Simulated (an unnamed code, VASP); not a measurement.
**Cross-check of CoO between VASP and the unnamed code**

Wanted: the spread between two codes on one cell, functional and k mesh. The cell is taken from a series of VASP runs on this material, whose earlier steps may have relaxed, scaled or displaced it; both programs get it as it stands.

Calculated with the unnamed code; plane waves, with VASP 6.6.1 beside it; single point at PBEsol, DFT+U and band structure at PBEsol, DFT+U.

**1. Starting point**

The structure is cubic, space group Fm-3m (No. 225). Conventional cell: a = 4.175 Å, b = 4.175 Å, c = 4.175 Å, α = 90.00°, β = 90.00°, γ = 90.00°. Nearest to Co lie 6 O at 2.09 Å. Nearest to O lie 6 Co at 2.09 Å. Farther neighbours and most contacts between anions are not listed.

**2. The unnamed code: single point, PBEsol, DFT+U**

The unnamed code runs on its default PAW (the set named soft_2) files.

With cell and atoms fixed, the geometry can't cause a difference; cores, projectors, grids and the points listed under the comparison can.

The input, input.yaml:

```yaml
crystal:
  lattice:
    - [0.0, 2.0872770755, 2.0872770755]
    - [2.0872770755, 0.0, 2.0872770755]
    - [2.0872770755, 2.0872770755, 0.0]
  atoms:
    - { symbol: Co, position: [0.0, 0.0, 0.0], spin: 2.0 }
    - { symbol: O, position: [0.5, 0.5, 0.5] }
hamiltonian:
  xc: pbesol
  pseudopotentials: { kind: paw }
  hubbard: { sites: [{ species: Co, l: d, u_eff: 4.0 }] }
magnetization:
  spin_polarized: true
kpoints:
  mp_grid: { grid: [11, 11, 11] }
scf:
  occupations: { method: gaussian, width: 0.05 }
  n_extra_bands: 7
output:
  forces: true
  stress: true
  eigenvalues: true
  write_density: true
  write_potential: true
  elf: true
  volumetric_format: npy
```

On the command line:

```
$ dft run input.yaml --threads 2 --pin off --max-ram 4608MiB --backend cpu --events-out ev --progress --plain --runs-dir out
```

Numbers of over 12 decimals in the logs are rounded to 6 here.

Log:

```text
Co: projections on atomic orbitals take those of the free atom [Ne] 3s2 3p6 3d7 4s2, of charge +0.00 (hamiltonian.pseudopotentials.projection_atoms); the dataset's partial waves leave at most 1.4e-6 of an orbital's norm unspanned inside its sphere
O: projections on atomic orbitals take those of the free atom [He] 2s2 2p4, of charge +0.00 (hamiltonian.pseudopotentials.projection_atoms); the dataset's partial waves leave at most 1.9e-8 of an orbital's norm unspanned inside its sphere
scf.n_extra_bands = 7 over 12 filled bands (N_el = 23.0): the run solves 19 bands
Engine: dft, aarch64-unknown-linux-gnu
Pseudopotentials: kind: paw
Pseudopotential: Co, paw, valence charge 17, recommended cutoff 420 eV (normal), Co.paw
Pseudopotential: O, paw, valence charge 6, recommended cutoff 420 eV (normal), O.paw
Functional definition: PBEsol
  exchange = pbesol_x
  correlation = pbesol_c
Crystal: 2 atoms, lattice volume = 18.187 Å³
Basis set: ecut = 420 eV, 339 PW (Γ), exchange–correlation on 40×40×40 points (8 copies of the dense FFT grid, shifted against one another)
Bands: 19, of which v1, the nominal top of the filled ones, is band 12 counted from 1 (11 counted from 0)
Symmetry: 48 space group operations
Space group: Fm-3m (ITA 225), of the structure as read, at distance tolerance 2.6e-5 Å
Magnetic group: BNS 225.116 (UNI 1618), of the structure as read, at distance tolerance 2.6e-5 Å
k-points: 56 of 1331
Non-local potential: Co, projectors of the file, l = 0: 3, l = 1: 2, l = 2: 3, l = 3: 1
Non-local potential: O, projectors of the file, l = 0: 2, l = 1: 2, l = 2: 1
PAW form: soft (Blöchl's): semilocal exchange-correlation on the pseudo side does not see the compensation charge
PAW frozen core: Co, regenerated for the run's functional, and the local potential with it (the file was generated under x = pbe(κ = 0.804, μ = 0.219515), c = pbe(β = 0.066725))
PAW frozen core: O, regenerated for the run's functional, and the local potential with it (the file was generated under x = pbe(κ = 0.804, μ = 0.219515), c = pbe(β = 0.066725))
PAW one-centre angular grid: Co, 590 points (default); XC on 64 Gauss nodes
PAW one-centre angular grid: O, 110 points (default); XC on 64 Gauss nodes
Initial density: superposition of atomic densities (chi_scale 0.1, normalization cell, long waves kept (reshape's long-wave potential 0.00 eV rms))
Starting moments: Σ|m| = 2 μB on 1 of 2 sites
Initial wavefunctions: pseudopotential atomic-orbital guess
Functional: x = pbesol(κ = 0.804, μ = 0.123457), c = pbesol(β = 0.046)
SCF iter   1: F=—  HF=-5652.480217 eV  |F-HF|=—  |Δ(HF+E_count)|=         —  Δρ=3.47e-1 (↑1.67e-1 ↓3.47e-1)  dr2=3.71e1  dr2_m=1.91e0  M=0.881 μB ∫|m|=0.881 μB  β_m=0.30  ethr=3.10e-3  ⟨swp⟩=5.7  Hψ=9070  notcnv=0  defer=31
preconditioner: auto → none  [metal: Δε(μ)=0.043 eV  Ē_g=18.703 eV  σ=0.050 eV  W_gap=0.46  n_scr=8 (ndim 8)  ℏωp=33.7 eV  f_vac=0.000  D(μ)=1.16/eV (n_scr^D=14)  sad-step TF]
SCF iter   2: F=—  HF=-5649.734022 eV  |F-HF|=—  |Δ(HF+E_count)|=    2.75e0  Δρ=1.92e-1 (↑9.34e-2 ↓1.92e-1)  dr2=2.22e0  dr2_m=2.66e0  M=2.810 μB ∫|m|=2.810 μB  β_m=1.00  ethr=3.10e-3  ⟨swp⟩=3.0  Hψ=5571  notcnv=0  defer=194
SCF iter   3: F=—  HF=-5649.427662 eV  |F-HF|=—  |Δ(HF+E_count)|=   3.06e-1  Δρ=4.90e-2 (↑3.99e-2 ↓4.90e-2)  dr2=5.82e-1  dr2_m=1.47e-2  M=2.844 μB ∫|m|=2.847 μB  β_m=1.00  ethr=3.10e-3  ⟨swp⟩=2.8  Hψ=4983  notcnv=0  defer=181
SCF iter   4: F=—  HF=-5649.859423 eV  |F-HF|=—  |Δ(HF+E_count)|=   4.32e-1  Δρ=4.29e-2 (↑2.80e-2 ↓4.29e-2)  dr2=1.99e-1  dr2_m=1.46e-1  M=2.508 μB ∫|m|=2.515 μB  β_m=0.30  ethr=2.53e-3  ⟨swp⟩=2.5  Hψ=4526  notcnv=0  defer=182
Mixer restart at iter 4: flushing history
spin-set hold released at iteration 4 (site moments contracting): the magnetisation degrees of freedom join the quasi-Newton model from the next iteration; the mixer history was flushed
SCF iter   5: F=—  HF=-5650.141001 eV  |F-HF|=—  |Δ(HF+E_count)|=   2.82e-1  Δρ=3.87e-2 (↑1.57e-2 ↓3.87e-2)  dr2=3.40e-1  dr2_m=4.36e-2  M=2.870 μB ∫|m|=2.877 μB  β_m=0.31  ethr=8.63e-4  ⟨swp⟩=2.9  Hψ=3481  notcnv=0  defer=185
SCF iter   6: F=—  HF=-5650.223873 eV  |F-HF|=—  |Δ(HF+E_count)|=   8.29e-2  Δρ=1.50e-2 (↑1.09e-2 ↓1.50e-2)  dr2=3.69e-2  dr2_m=1.24e-2  M=2.650 μB ∫|m|=2.659 μB  β_m=0.30  ethr=8.63e-4  ⟨swp⟩=2.0  Hψ=3594  notcnv=0  defer=185
SCF iter   7: F=—  HF=-5650.364458 eV  |F-HF|=—  |Δ(HF+E_count)|=   1.41e-1  Δρ=9.47e-3 (↑4.51e-3 ↓9.47e-3)  dr2=6.24e-3  dr2_m=7.14e-3  M=2.797 μB ∫|m|=2.807 μB  β_m=0.64  ethr=1.61e-4  ⟨swp⟩=2.0  Hψ=3913  notcnv=0  defer=185
SCF iter   8: F=—  HF=-5650.401246 eV  |F-HF|=—  |Δ(HF+E_count)|=   3.68e-2  Δρ=3.64e-3 (↑1.89e-3 ↓3.64e-3)  dr2=3.01e-3  dr2_m=5.83e-4  M=2.838 μB ∫|m|=2.852 μB  β_m=0.59  ethr=2.71e-5  ⟨swp⟩=2.0  Hψ=3763  notcnv=0  defer=185
SCF iter   9: F=—  HF=-5650.402501 eV  |F-HF|=—  |Δ(HF+E_count)|=   1.26e-3  Δρ=6.93e-4 (↑6.93e-4 ↓4.08e-4)  dr2=4.72e-5  dr2_m=2.76e-5  M=2.831 μB ∫|m|=2.846 μB  β_m=0.50  ethr=1.31e-5  ⟨swp⟩=2.0  Hψ=2485  notcnv=0  defer=185
[...]
SCF 1 converged in 13 iterations: F = -5650.402552 eV  dr2 = 1.48e-8
  greatest PAW one-centre occupation: 1.004 electrons in one spin orbital (limit 2), on the Co atom at site 0 (counted from 0), in its partial waves of l = 1
Symmetry: 12 space group operations
k-points: 146 of 1331
Initial density: read from a saved state, or passed on in memory by an earlier SCF of this step, an earlier step, the calling program or the single point that the run made first
Starting moments: Σ|m| = 2 μB on 1 of 2 sites; this step starts from the density that it was given
[...]
preconditioner: auto → none  [insulator: Δε(μ)=1.263 eV  Ē_g=18.858 eV  σ=0.050 eV  W_gap=1.00  n_scr=8 (ndim 8)  ℏωp=33.7 eV  f_vac=0.000  D(μ)=0.00/eV (n_scr^D=0)  ε∞_Penn≈4.2]
[...]
SCF iter   5: F=-5651.260258 eV  HF=-5651.260258 eV  |F-HF|=4.90e-9  |Δ(HF+E_count)|=   6.11e-7  Δρ=5.49e-6 (↑5.49e-6 ↓2.53e-6)  dr2=5.36e-9  dr2_m=6.15e-10  M=3.000 μB ∫|m|=3.007 μB  ethr=4.35e-10  ⟨swp⟩=1.2  Hψ=15435  notcnv=0
SCF iter   6: F=-5651.260258 eV  HF=-5651.260258 eV  |F-HF|=4.88e-9  |Δ(HF+E_count)|=  2.46e-11  Δρ=5.47e-6 (↑5.47e-6 ↓2.55e-6)  dr2=5.34e-9  dr2_m=6.05e-10  M=3.000 μB ∫|m|=3.007 μB  ethr=2.33e-11  ⟨swp⟩=1.1  Hψ=18648  notcnv=0
SCF 2 converged in 6 iterations: F = -5651.260258 eV  dr2 = 5.34e-9
iter 1 solved again at ethr=7.82e-9 eV; its pass at ethr=3.10e-3 eV (dr2=1.80e-6 eV) is discarded
SCF iter   1: F=—  HF=-5651.260258 eV  |F-HF|=—  |Δ(HF+E_count)|=         —  Δρ=5.42e-6 (↑5.42e-6 ↓2.73e-6)  dr2=5.51e-9  dr2_m=5.79e-10  M=3.000 μB ∫|m|=3.007 μB  β_m=0.30  ethr=7.82e-9  ⟨swp⟩=3.0  Hψ=40195  notcnv=0
preconditioner: auto → none  [insulator: Δε(μ)=1.264 eV  Ē_g=18.880 eV  σ=0.050 eV  W_gap=1.00  n_scr=8 (ndim 8)  ℏωp=33.7 eV  f_vac=0.000  D(μ)=0.00/eV (n_scr^D=0)  ε∞_Penn≈4.2]
SCF iter   2: F=-5651.260258 eV  HF=-5651.260258 eV  |F-HF|=1.67e-10  |Δ(HF+E_count)|=  4.77e-10  Δρ=2.15e-6 (↑2.15e-6 ↓1.60e-6)  dr2=5.72e-10  dr2_m=3.62e-10  M=3.000 μB ∫|m|=3.007 μB  ethr=2.40e-11  ⟨swp⟩=8.7  Hψ=28376  notcnv=0
SCF 3 converged in 2 iterations: F = -5651.260258 eV  dr2 = 5.72e-10
Symmetry: 4 space group operations
k-points: 366 of 1331
Initial wavefunctions: those read from a saved state, or passed on in memory by an earlier step or the calling program
iter 1 solved again at ethr=2.49e-12 eV; its pass at ethr=4.35e-6 eV (dr2=5.72e-10 eV) is discarded
SCF iter   1: F=—  HF=-5651.260258 eV  |F-HF|=—  |Δ(HF+E_count)|=         —  Δρ=2.15e-6 (↑2.15e-6 ↓1.60e-6)  dr2=5.72e-10  dr2_m=3.62e-10  M=3.000 μB ∫|m|=3.007 μB  ethr=2.49e-12  ⟨swp⟩=1.0  Hψ=80616  notcnv=0
SCF iter   2: F=—  HF=-5651.260258 eV  |F-HF|=—  |Δ(HF+E_count)|=   2.07e-7  Δρ=5.92e-5 (↑4.89e-5 ↓5.92e-5)  dr2=9.06e-7  dr2_m=6.10e-8  M=3.000 μB ∫|m|=3.007 μB  ethr=4.35e-6  ⟨swp⟩=1.0  Hψ=56936  notcnv=0
SCF iter   3: F=—  HF=-5651.260258 eV  |F-HF|=—  |Δ(HF+E_count)|=   2.16e-7  Δρ=1.00e-5 (↑8.05e-6 ↓1.00e-5)  dr2=3.52e-8  dr2_m=2.93e-10  M=3.000 μB ∫|m|=3.007 μB  ethr=4.35e-10  ⟨swp⟩=1.1  Hψ=30810  notcnv=0
SCF iter   4: F=-5651.260258 eV  HF=-5651.260258 eV  |F-HF|=5.24e-10  |Δ(HF+E_count)|=   8.43e-9  Δρ=1.28e-6 (↑1.28e-6 ↓1.24e-6)  dr2=5.82e-10  dr2_m=6.33e-12  M=3.000 μB ∫|m|=3.007 μB  ethr=1.93e-10  ⟨swp⟩=1.0  Hψ=30744  notcnv=0
an SCF along what the orbitals of the run's state read of its open shells (or to have them read: on a GPU, or by another smearing), with 44 of the crystal's symmetry operations given up (366 k-points in place of 56), reached no lower state that the run goes on to. This is no proof of a minimum
SCF converged after 2 iterations
Magnetization: 3.0000 μB (13.0000 up, 10.0000 down)
Absolute magnetization: 3.0054 μB (∫|ρ↑−ρ↓|, with the PAW one-centre terms)
Spin contamination: 0.0033 ħ² per cell (⟨S²⟩ above its minimum at these occupations)
Per-site moments (μB) at R_I (Å): [(2.581453, 0.861002), (0.238699, 0.861002)]
Free energy (F): -5651.260258 eV
Harris-Foulkes:  -5651.260258 eV  (|F-HF|=1.67e-10)
Internal energy: -5651.260258 eV  (E = F + TS)
E sigma→0 (E₀):  -5651.260258 eV
Fermi energy:    15.202286 eV
--- Per-component energies (eV) ---
  E_band       = -295.817081
  E_kinetic    = 619.065687
  E_local      = -3339.463710  (includes V_loc(G=0)·N_el)
  E_nonlocal   = 516.906867
  E_hartree    = 1370.725083
  E_xc         = -227.128050
  E_vxc        = -293.429026  (∫ρ·V_xc dr)
  E_hubbard    = 0.653304  (on-site DFT+U / exact-exchange correction)
  E_vhub       = -13.274822  (the Hubbard potential's part of the band-sum identity)
  E_paw        = -1638.906744  (= ΣΔE_a)
  E_vpaw       = -527.074552  (= ΣTr[D̂ρ^β])
  E_aug_tail   = 0.002549  (compensation charges beyond the density's cutoff)
  E_ewald      = -2953.338951
  E_core_change = 0.223707  (= ΣΔE_core)
  E_smearing   = -0.000000  (= −TS)
  E_closure    = 0.000000  (closes the sum)
  Σ components = -5651.260258   (vs F -5651.260258, Δ=0.00e0)
--- Forces (eV/Å), atoms counted from 1 ---
  atom   1  Co     0.00000000     0.00000000    -0.00000000
  atom   2  O      0.00000000     0.00000000     0.00000000
  max |Σ_I F_I| component: 1.86e-29 eV/Å
--- Stress (GPa, compression-positive) ---
       13.811366      -0.550671      -0.550671
       -0.550671      13.811366      -0.550671
       -0.550671      -0.550671      13.811366
  P = ⅓ Tr σ = 13.8114 GPa (138.114 kbar)
--- Band table (eV; the first three rows and the last of 292) ---
  k-point 0 ↑: bands = [... 8 lower, 9.9737, 9.9737, 11.9133, 11.9712, 11.9712, 16.2156, 31.5711, 32.9830, ... 3 higher]
  k-point 1 ↑: bands = [... 8 lower, 9.7551, 9.9967, 11.6213, 12.2410, 12.3067, 16.8365, 30.1178, 32.7608, ... 3 higher]
  k-point 2 ↑: bands = [... 8 lower, 9.2793, 10.1481, 11.3238, 12.9126, 12.9944, 18.0823, 28.0216, 31.7135, ... 3 higher]
  k-point 145 ↓: bands = [... 8 lower, 12.6537, 12.6694, 17.0607, 18.5812, 18.8993, 20.9879, 25.6856, 28.4367, ... 3 higher]
Occupation matrices written to <dir>
```

Elapsed: 81 s, on 2 threads of Arm Neoverse N1, shared host; peak memory 0.97 GiB.

The run ends at a pressure of 13.81 GPa.

(Part 1 of 3 ends here.)

[Lines on the potential files, build, host, timing and source positions are cut from VASP's logs without a mark.]

[Logs are printed without paths, hosts, clocks, repeated set-up lines and the standing remarks that a program may print on its own settings, such as how far it seeks lower states.]

[Hosts, paths, dates, database ids (printed as entryN), source tags and the programs' standing remarks are cut or masked in the printed files.]
